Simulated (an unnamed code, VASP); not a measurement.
Two plane-wave programs on NbSeS

```
CELL_PARAMETERS angstrom
3.37737 0.00000 0.00000
-1.68868 2.92489 0.00000
0.00000 0.00000 32.00000
ATOMIC_POSITIONS crystal
Nb 0.00000 0.00000 0.50237
S 0.33333 0.66667 0.54948
Se 0.33333 0.66667 0.44815
```

The cell was built by a generator and needn't be a form met in nature.

Alike in both runs: functional PBE; dispersion D3(BJ); k mesh 15 × 15 × 1; occupations gaussian, width 0.1 eV; no spin polarisation.

The unnamed code relaxed the structure, and its values are those at the end. VASP's run is a single point on that final structure, the one shown.

|  | VASP | unnamed code |
| --- | --- | --- |
| version | VASP 6.6.1 | unnamed code |
| potentials or method | VASP PAW PBE potentials, release 64 (Nb_sv, S, Se) | scalar-relativistic, plane waves, PAW |
| plane-wave cutoff (eV) | 520 | 420 |
| valence electrons in the cell | 25 | 35 |

VASP gave:

- gap on the k mesh at the Fermi level (eV): none
- rms of the force components (eV/Å): 0.011
- work function, face that differs most (eV): 5.81

**Question.** Estimate the unnamed code's values.

**Answer.** gap on the k mesh at the Fermi level (eV): none; rms of the force components (eV/Å): 0.000; work function, face that differs most (eV): 5.84.

A gap of «none» marks a metal or a gap that the smearing closes. With one functional, cell and mesh, what is left measures potentials, basis and numerics. The two sets of potentials don't hold the same shells in valence.
